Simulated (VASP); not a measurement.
Set up this calculation in VASP 6.6.1, as the native input.

```
Task                               : single point
Functional                         : HSE06
Potentials or basis                : VASP PAW PBE potentials, release 64 (Y_sv, I)
Cutoff                             : 400 eV
k mesh                             : 3 × 3 × 3
Occupations                        : gaussian, width 0.0524 eV
Spin                               : no spin polarisation
Dipole correction                  : no
Grid for exact exchange (PRECFOCK) : Normal
Further INCAR settings             : ALGO = Normal; EDIFF = 1e-06; NBANDS = 16
Share of exact exchange            : 0.25
Screening parameter                : 0.2079 1/Å
```

The system is YI.

```xyz
2
Lattice="0.0000 3.2308 3.2308 3.2308 0.0000 3.2308 3.2308 3.2308 0.0000" Properties=species:S:1:pos:R:3 pbc="T T T"
Y     0.0000    0.0000    0.0000
I     3.2308    3.2308    3.2308
```

These files were run (other wordings do the same):

POSCAR

```
YI
1.0
    0.0000000000      3.2308140000      3.2308140000
    3.2308140000      0.0000000000      3.2308140000
    3.2308140000      3.2308140000      0.0000000000
Y I
1 1
Direct
    0.0000000000      0.0000000000      0.0000000000
    0.5000000000      0.5000000000      0.5000000000
```

INCAR.step1

```
SYSTEM = YI
PREC = Accurate ; ENCUT = 400
EDIFF = 1E-5 ; ISMEAR = 0
SIGMA = 0.0524 ; LREAL = .FALSE.
LASPH = .TRUE. ; NELM = 120
ALGO = Normal ; ISIF = 2
LWAVE = .TRUE. ; LCHARG = .FALSE.
GGA = PE ; NBANDS = 16
GGA_COMPAT = .FALSE.
```

INCAR.step2

```
SYSTEM = YI
PREC = Accurate ; ENCUT = 400
EDIFF = 1E-6 ; ISMEAR = 0
SIGMA = 0.0524 ; LREAL = .FALSE.
LASPH = .TRUE. ; NELM = 120
ALGO = Normal ; ISIF = 2
LWAVE = .FALSE. ; LCHARG = .FALSE.
GGA = PE ; LHFCALC = .TRUE.
HFSCREEN = 0.2079 ; PRECFOCK = Normal
ISTART = 1 ; NBANDS = 16
GGA_COMPAT = .FALSE.
```

KPOINTS

```
Automatic mesh
0
G
  3 3 3
  0 0 0
```

Potentials or basis: VASP PAW PBE potentials, release 64 (Y_sv, I).

Command:

```bash
$ cat potpaw_PBE.64/Y_sv/POTCAR potpaw_PBE.64/I/POTCAR > POTCAR
$ cp INCAR.step1 INCAR
$ mpirun -np 1 vasp_std > vasp.out
$ cp INCAR.step2 INCAR
$ mpirun -np 1 vasp_std > vasp.out
```

It gave:

The pressure is -5.4 GPa. The band gap on the k mesh is zero (bands 9 and 10 overlap by 0.26 eV).

Caveat: the k points lie up to 0.56 Å⁻¹ apart; the PAW data sets were made with another functional, which shifts forces and pressure a little; spin-orbit coupling is left out, which moves the levels of the heavy elements.

It took 2.4 min on 1 thread of Intel Xeon 8481C (shared host), peak memory 0.27 GiB.
